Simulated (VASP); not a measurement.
OSZICAR of a VASP run on KCaF3 (space group Pm-3m):

### OSZICAR
```
...
RMM:  13    -0.279229593644E+00    0.16880E-05   -0.18949E-05  1945   0.854E-03    0.687E-03
RMM:  14    -0.279226669314E+00    0.29243E-05   -0.83097E-06  1829   0.629E-03    0.811E-03
RMM:  15    -0.279245269607E+00   -0.18600E-04   -0.84943E-06  1664   0.567E-03    0.582E-03
RMM:  16    -0.279250487264E+00   -0.52177E-05   -0.43548E-06  1796   0.400E-03    0.547E-03
RMM:  17    -0.279260903555E+00   -0.10416E-04    0.20556E-06  1691   0.339E-03    0.410E-03
RMM:  18    -0.279276012248E+00   -0.15109E-04   -0.19928E-06  1805   0.295E-03    0.202E-03
RMM:  19    -0.279283133625E+00   -0.71214E-05   -0.15272E-06  1736   0.216E-03    0.933E-04
RMM:  20    -0.279286703506E+00   -0.35699E-05   -0.19589E-07  1776   0.161E-03    0.439E-04
RMM:  21    -0.279287017170E+00   -0.31366E-06   -0.15563E-07  1478   0.116E-03    0.414E-04
RMM:  22    -0.279289036156E+00   -0.20190E-05   -0.12164E-07  1582   0.101E-03    0.171E-04
RMM:  23    -0.279290491533E+00   -0.14554E-05   -0.85498E-07  1610   0.823E-04    0.926E-05
RMM:  24    -0.279290513669E+00   -0.22136E-07    0.99183E-07  1376   0.617E-04    0.464E-05
RMM:  25    -0.279290307825E+00    0.20584E-06   -0.23325E-07  1217   0.510E-04    0.278E-05
RMM:  26    -0.279290280679E+00    0.27145E-07    0.32577E-07  1149   0.425E-04    0.649E-05
RMM:  27    -0.279290138041E+00    0.14264E-06    0.40121E-07  1125   0.361E-04    0.118E-04
RMM:  28    -0.279290310968E+00   -0.17293E-06    0.11185E-07  1084   0.308E-04    0.115E-04
RMM:  29    -0.279290360338E+00   -0.49370E-07    0.98415E-08  1043   0.267E-04    0.128E-04
RMM:  30    -0.279290423735E+00   -0.63397E-07   -0.21872E-07  1013   0.234E-04    0.135E-04
 Linear response DOF=           4
 Linear response progress:
  Degree of freedom:   1/  4
       N       E                     dE             d eps       ncg     rms          rms(c)
RMM:   1    -0.312425113187E+00   -0.31243E+00    0.14087E-01  1367   0.216E+00
RMM:   2    -0.315670396293E+00   -0.32453E-02   -0.26590E-02  1430   0.540E-01    0.403E-02
RMM:   3    -0.317353955218E+00   -0.16836E-02   -0.50051E-03  1695   0.196E-01    0.273E-02
RMM:   4    -0.317644832388E+00   -0.29088E-03   -0.86895E-04  1856   0.684E-02    0.274E-02
RMM:   5    -0.317721945753E+00   -0.77113E-04   -0.28498E-04  1745   0.416E-02    0.920E-03
RMM:   6    -0.317760879667E+00   -0.38934E-04   -0.81026E-05  1866   0.218E-02    0.191E-03
RMM:   7    -0.317761307169E+00   -0.42750E-06   -0.34739E-05  1927   0.121E-02    0.170E-03
RMM:   8    -0.317762277487E+00   -0.97032E-06   -0.22853E-05  1994   0.679E-03    0.121E-03
RMM:   9    -0.317759083269E+00    0.31942E-05   -0.56900E-06  1975   0.500E-03    0.132E-03
RMM:  10    -0.317743642759E+00    0.15441E-04   -0.15063E-05  1761   0.393E-03    0.248E-03
RMM:  11    -0.317755093805E+00   -0.11451E-04    0.22157E-06  1714   0.296E-03    0.113E-03
RMM:  12    -0.317752125151E+00    0.29687E-05   -0.75603E-06  1811   0.204E-03    0.467E-04
RMM:  13    -0.317751517003E+00    0.60815E-06    0.15001E-06  1979   0.135E-03    0.472E-04
RMM:  14    -0.317749630239E+00    0.18868E-05   -0.24964E-06  1802   0.109E-03    0.374E-05
RMM:  15    -0.317749120930E+00    0.50931E-06   -0.65213E-07  1935   0.705E-04    0.156E-05
RMM:  16    -0.317748698026E+00    0.42290E-06   -0.12749E-06  1895   0.538E-04    0.618E-05
RMM:  17    -0.317748699865E+00   -0.18392E-08    0.12600E-07  1943   0.367E-04    0.139E-05
RMM:  18    -0.317748704727E+00   -0.48620E-08   -0.39743E-07  1761   0.280E-04    0.186E-05
RMM:  19    -0.317748921445E+00   -0.21672E-06    0.27135E-07  1793   0.208E-04    0.900E-05
RMM:  20    -0.317748934938E+00   -0.13493E-07   -0.10469E-07  1641   0.159E-04    0.106E-04
RMM:  21    -0.317748930863E+00    0.40754E-08    0.22683E-07  1583   0.120E-04    0.115E-04
RMM:  22    -0.317748910022E+00    0.20840E-07    0.11662E-10  1638   0.960E-05    0.118E-04
RMM:  23    -0.317748957732E+00   -0.47710E-07    0.10798E-07  1865   0.805E-05    0.148E-04
RMM:  24    -0.317748965895E+00   -0.81629E-08    0.14213E-08  1830   0.671E-05    0.159E-04
 Linear response progress:
  Degree of freedom:   2/  4
       N       E                     dE             d eps       ncg     rms          rms(c)
RMM:   1    -0.449100418264E+00   -0.44910E+00    0.41602E-01  1101   0.793E+00
RMM:   2    -0.421901327137E+00    0.27199E-01   -0.11317E-01  1300   0.155E+00    0.204E-01
RMM:   3    -0.421858362435E+00    0.42965E-04   -0.19365E-02  1630   0.485E-01    0.142E-01
RMM:   4    -0.422434487007E+00   -0.57612E-03   -0.45120E-03  1743   0.209E-01    0.829E-02
RMM:   5    -0.422230628016E+00    0.20386E-03   -0.50339E-04  1683   0.109E-01    0.231E-02
RMM:   6    -0.422324525342E+00   -0.93897E-04   -0.16612E-04  1745   0.568E-02    0.174E-02
RMM:   7    -0.422302022201E+00    0.22503E-04   -0.58098E-05  1898   0.244E-02    0.740E-03
RMM:   8    -0.422282139998E+00    0.19882E-04   -0.30482E-05  1865   0.125E-02    0.260E-03
RMM:   9    -0.422278505027E+00    0.36350E-05   -0.20511E-05  1904   0.815E-03    0.116E-03
RMM:  10    -0.422276572350E+00    0.19327E-05   -0.15472E-05  1989   0.573E-03    0.158E-04
RMM:  11    -0.422277256173E+00   -0.68382E-06   -0.12232E-05  1919   0.441E-03    0.279E-04
RMM:  12    -0.422278953415E+00   -0.16972E-05   -0.88701E-06  1946   0.356E-03    0.663E-05
RMM:  13    -0.422278900548E+00    0.52867E-07   -0.75231E-06  1992   0.296E-03    0.140E-04
RMM:  14    -0.422279220685E+00   -0.32014E-06   -0.56092E-06  1898   0.252E-03    0.206E-04
RMM:  15    -0.422279461045E+00   -0.24036E-06   -0.49454E-06  2072   0.216E-03    0.246E-04
RMM:  16    -0.422279603098E+00   -0.14205E-06   -0.38031E-06  1960   0.188E-03    0.288E-04
RMM:  17    -0.422280151585E+00   -0.54849E-06   -0.29098E-06  1837   0.168E-03    0.276E-04
RMM:  18    -0.422280370322E+00   -0.21874E-06   -0.23710E-06  1941   0.146E-03    0.302E-04
RMM:  19    -0.422280416434E+00   -0.46112E-07   -0.19591E-06  1955   0.129E-03    0.335E-04
RMM:  20    -0.422280591854E+00   -0.17542E-06   -0.14784E-06  1906   0.114E-03    0.351E-04
RMM:  21    -0.422280676096E+00   -0.84242E-07   -0.11399E-06  1967   0.101E-03    0.371E-04
RMM:  22    -0.422280709004E+00   -0.32908E-07   -0.10643E-06  1909   0.893E-04    0.392E-04
 Linear response progress:
  Degree of freedom:   3/  4
       N       E                     dE             d eps       ncg     rms          rms(c)
RMM:   1    -0.537651509638E+00   -0.53765E+00    0.58863E-01  2279   0.357E+00
RMM:   2    -0.533875953558E+00    0.37756E-02   -0.12411E-02  1997   0.552E-01    0.739E-02
RMM:   3    -0.535271958361E+00   -0.13960E-02   -0.14872E-03  2177   0.136E-01    0.417E-02
RMM:   4    -0.536730865618E+00   -0.14589E-02   -0.32063E-04  2122   0.914E-02    0.113E-02
RMM:   5    -0.536876975756E+00   -0.14611E-03   -0.64648E-05  2587   0.277E-02    0.556E-03
RMM:   6    -0.536817448215E+00    0.59528E-04   -0.10148E-05  2566   0.134E-02    0.127E-03
RMM:   7    -0.536821295045E+00   -0.38468E-05   -0.24636E-06  2841   0.587E-03    0.494E-04
RMM:   8    -0.536811597416E+00    0.96976E-05   -0.42369E-07  2943   0.292E-03    0.371E-04
RMM:   9    -0.536813891738E+00   -0.22943E-05    0.26771E-07  2872   0.169E-03    0.118E-04
RMM:  10    -0.536813311197E+00    0.58054E-06    0.13060E-07  2985   0.102E-03    0.664E-05
RMM:  11    -0.536813514838E+00   -0.20364E-06   -0.34562E-07  3173   0.633E-04    0.603E-05
RMM:  12    -0.536813508183E+00    0.66547E-08    0.67332E-08  3161   0.414E-04    0.677E-05
 Linear response progress:
  Degree of freedom:   4/  4
       N       E                     dE             d eps       ncg     rms          rms(c)
RMM:   1    -0.549493023982E+00   -0.54949E+00    0.52148E-01  1539   0.355E+00
RMM:   2    -0.536035758498E+00    0.13457E-01   -0.24958E-02  1395   0.697E-01    0.907E-02
RMM:   3    -0.537527272338E+00   -0.14915E-02   -0.23265E-03  1550   0.176E-01    0.541E-02
RMM:   4    -0.539280860743E+00   -0.17536E-02   -0.74109E-04  1592   0.119E-01    0.145E-02
RMM:   5    -0.539490535447E+00   -0.20967E-03   -0.19370E-04  1844   0.456E-02    0.588E-03
RMM:   6    -0.539499072319E+00   -0.85369E-05   -0.41417E-05  1864   0.193E-02    0.226E-03
RMM:   7    -0.539474620047E+00    0.24452E-04   -0.91413E-06  1803   0.975E-03    0.965E-04
RMM:   8    -0.539479155900E+00   -0.45359E-05   -0.50845E-06  1932   0.563E-03    0.337E-04
RMM:   9    -0.539482887418E+00   -0.37315E-05   -0.35937E-06  1970   0.334E-03    0.160E-04
RMM:  10    -0.539483670553E+00   -0.78313E-06    0.37701E-07  2015   0.216E-03    0.140E-04
RMM:  11    -0.539483715052E+00   -0.44499E-07   -0.18001E-06  2045   0.148E-03    0.120E-04
RMM:  12    -0.539481884125E+00    0.18309E-05    0.51949E-07  1670   0.122E-03    0.393E-04
RMM:  13    -0.539483573829E+00   -0.16897E-05   -0.54172E-07  1660   0.905E-04    0.180E-04
RMM:  14    -0.539484171823E+00   -0.59799E-06    0.21968E-07  1851   0.631E-04    0.143E-04
RMM:  15    -0.539484333932E+00   -0.16211E-06   -0.28607E-07  1973   0.417E-04    0.129E-04
RMM:  16    -0.539484823763E+00   -0.48983E-06    0.81532E-08  1814   0.344E-04    0.988E-05
RMM:  17    -0.539485157169E+00   -0.33341E-06   -0.17182E-07  1866   0.260E-04    0.655E-05
RMM:  18    -0.539485202084E+00   -0.44915E-07    0.32094E-08  1868   0.188E-04    0.593E-05
RMM:  19    -0.539485219369E+00   -0.17285E-07   -0.54840E-08  1857   0.141E-04    0.459E-05
RMM:  20    -0.539485211260E+00    0.81093E-08    0.19058E-08  1855   0.117E-04    0.339E-05
 Linear response finished
```

Question: Which electronic solver shows in the log?

Answer: It is RMM-DIIS, which VASP uses for the linear-response steps shown here. It doesn't tell the ground state's solver: the INCAR had ALGO = Normal, which means blocked Davidson there.

Question: Is the last E in the log the crystal's total energy, and did the run finish?

Answer: No, E here belongs to the linear response, not to the crystal's total energy. The run finished, and each response loop shown ended before the limit of NELM steps. The settings were EDIFF = 1E-8, NELM = 100 (PBEsol GGA, plane waves, VASP's PBE PAW potentials (set 64)).

The structure comes from a computed database's KCaF3 entry (Pm-3m); how it stands against other phases isn't given here. It was relaxed first.
